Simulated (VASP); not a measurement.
All values below come from PBE GGA, VASP's PBE PAW potentials (set 64) (plane waves; VASP).

The input files of a VASP run:

File POSCAR:
```
Mg26Se28
1
    0.0000000000     8.9883025905     8.9883025905
    8.9883025905     0.0000000000     8.9883025905
    8.9883025905     8.9883025905     0.0000000000
Mg Se
26 28
Direct
  0.0000000000   0.0000000000   0.0000000000
  0.0000000000   0.0000000000   0.3333330000
  0.0000000000   0.0000000000   0.6666670000
  0.0000000000   0.3333330000   0.0000000000
  0.0000000000   0.3333330000   0.3333330000
  0.0000000000   0.3333330000   0.6666670000
  0.0000000000   0.6666670000   0.0000000000
  0.0000000000   0.6666670000   0.3333330000
  0.0000000000   0.6666670000   0.6666670000
  0.3333330000   0.0000000000   0.0000000000
  0.3333330000   0.0000000000   0.3333330000
  0.3333330000   0.0000000000   0.6666670000
  0.3333330000   0.3333330000   0.0000000000
  0.3333330000   0.3333330000   0.3333330000
  0.3333330000   0.6666670000   0.0000000000
  0.3333330000   0.6666670000   0.3333330000
  0.3333330000   0.6666670000   0.6666670000
  0.6666670000   0.0000000000   0.0000000000
  0.6666670000   0.0000000000   0.3333330000
  0.6666670000   0.0000000000   0.6666670000
  0.6666670000   0.3333330000   0.0000000000
  0.6666670000   0.3333330000   0.3333330000
  0.6666670000   0.3333330000   0.6666670000
  0.6666670000   0.6666670000   0.0000000000
  0.6666670000   0.6666670000   0.3333330000
  0.6666670000   0.6666670000   0.6666670000
  0.0833330000   0.0833330000   0.0833330000
  0.0833330000   0.0833330000   0.4166670000
  0.0833330000   0.0833330000   0.7500000000
  0.0833330000   0.4166670000   0.0833330000
  0.0833330000   0.4166670000   0.4166670000
  0.0837540000   0.4159210000   0.7531320000
  0.0833330000   0.7500000000   0.0833330000
  0.0833330000   0.7500000000   0.4166670000
  0.0833330000   0.7500000000   0.7500000000
  0.4166670000   0.0833330000   0.0833330000
  0.4166670000   0.0833330000   0.4166670000
  0.4179380000   0.0851390000   0.7516630000
  0.4166670000   0.4166670000   0.0833330000
  0.4157950000   0.4150840000   0.4172210000
  0.3313470000   0.3321720000   0.6644790000
  0.4188890000   0.4166350000   0.7444430000
  0.4166670000   0.7500000000   0.0833330000
  0.4166670000   0.7500000000   0.4166670000
  0.4166670000   0.7500000000   0.7500000000
  0.7500000000   0.0833330000   0.0833330000
  0.7500000000   0.0833330000   0.4166670000
  0.7500000000   0.0833330000   0.7500000000
  0.7500000000   0.4166670000   0.0833330000
  0.7500000000   0.4166670000   0.4166670000
  0.7500000000   0.4166670000   0.7500000000
  0.7500000000   0.7500000000   0.0833330000
  0.7500000000   0.7500000000   0.4166670000
  0.7500000000   0.7500000000   0.7500000000
```

KPOINTS:
```
Regular mesh
0
gamma
1 1 1
```

### INCAR
```
! general
SYSTEM  = Mg26Se28
PREC    = Normal
ENCUT   = 400
LREAL   = Auto
LASPH   = T
ISYM    = 0
NELECT  = 221.0

! electronic loop
EDIFF   = 1E-5
NELM    = 100
NELMIN  = 4
ALGO    = Fast
LMAXMIX = 4

! smearing
ISMEAR  = 0
SIGMA   = 0.05

! functional
GGA     = PE

! spin
ISPIN   = 2
NUPDOWN = 1

! ions
IBRION  = 2
NSW     = 60
ISIF    = 2
EDIFFG  = -0.03

! output
LWAVE   = F
LCHARG  = F
LORBIT  = 10
```

POTCAR, in this order: Mg Se (PBE.64 set). Program: vasp_gam. The INCAR's line for the spin-polarised start is left out here.

The cell is charged, with a uniform compensating background. The supercell is sampled at Γ alone, which is coarse: total energies, pressure and levels can be off, energies of defects by several tenths of an eV. The run has a spin-polarised start.

Question: Estimate the energy per atom (σ→0).

Answer: 
The energy per atom (σ→0) comes out as -350.3 kJ/mol of atoms.

### OSZICAR
```
...
       N       E                     dE             d eps       ncg     rms          rms(c)
DAV:   1    -0.196079299620E+03   -0.39103E-03   -0.22637E-01   552   0.964E-01    0.220E-01
RMM:   2    -0.196080431017E+03   -0.11314E-02   -0.12863E-02   552   0.231E-01    0.472E-02
RMM:   3    -0.196080543765E+03   -0.11275E-03   -0.13629E-03   552   0.867E-02    0.588E-02
RMM:   4    -0.196080543869E+03   -0.10333E-06   -0.24048E-04   565   0.327E-02    0.467E-02
RMM:   5    -0.196080536374E+03    0.74941E-05   -0.11014E-04   534   0.197E-02    0.926E-03
RMM:   6    -0.196080538365E+03   -0.19906E-05   -0.18014E-05   352   0.827E-03
  45 F= -.19608054E+03 E0= -.19608054E+03  d E =-.163056E-02  mag=     1.0000
```

The cell is a supercell with a defect, built from a database entry that may be metastable or hypothetical: Se_Mg, charge -1.
